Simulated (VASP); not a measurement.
A run of VASP 6.6.1:

The input INCAR:

```
SYSTEM = PrN
ALGO     = Normal         ! electronic algorithm
EDIFF    = 1E-7           ! SCF threshold, eV
ENCUT    = 520            ! plane-wave cutoff, eV
GGA      = PE             ! functional
ISIF     = 2              ! what is computed and relaxed
ISMEAR   = 0              ! smearing method
ISPIN    = 2              ! spin polarisation
LASPH    = .TRUE.         ! aspherical terms in the spheres
LCHARG   = .FALSE.        ! write CHGCAR
LDAU     = .TRUE.         ! DFT+U
LDAUJ    = 0 0          
LDAUL    = 3 -1           ! shell
LDAUPRINT= 1            
LDAUTYPE = 2            
LDAUU    = 6 0            ! U, eV
LMAXMIX  = 6              ! l up to which the mixer works
LORBIT   = 11             ! projections on sites
LREAL    = .FALSE.        ! projectors in reciprocal space
LWAVE    = .FALSE.        ! write WAVECAR
MAGMOM   = 2 0            ! initial moments
NELM     = 120            ! most SCF steps
NUPDOWN  = 2              ! fixed moment
PREC     = Accurate       ! precision mode
SIGMA    = 0.05           ! smearing width, eV
```

File KPOINTS:

```
k-points
0
G
  6 6 6
  0 0 0
```

The input POSCAR:

```
PrN
1.0
    3.0558704400      0.0000000000      0.0000000000
    0.0000000000      3.0558704400      0.0000000000
    0.0000000000      0.0000000000      3.0558704400
Pr N
1 1
Direct
    0.0000000000      0.0000000000      0.0000000000
    0.5000000000      0.5000000000      0.5000000000
```

Potentials or basis: VASP PAW PBE potentials, release 64 (Pr, N).

Command:

```bash
$ cat potpaw_PBE.64/Pr/POTCAR potpaw_PBE.64/N/POTCAR > POTCAR
$ mpirun -np 1 vasp_std > vasp.out
```

Hardware: 1 thread of Intel(R) Xeon(R) 6975P-C (Granite Rapids) (shared host).

Q: Estimate the wall time of this run.

A: Run time: 24 s on 1 thread of Intel(R) Xeon(R) 6975P-C (Granite Rapids), on a shared host, peak memory 0.16 GiB. Counts: scf iterations 29, k points 20.
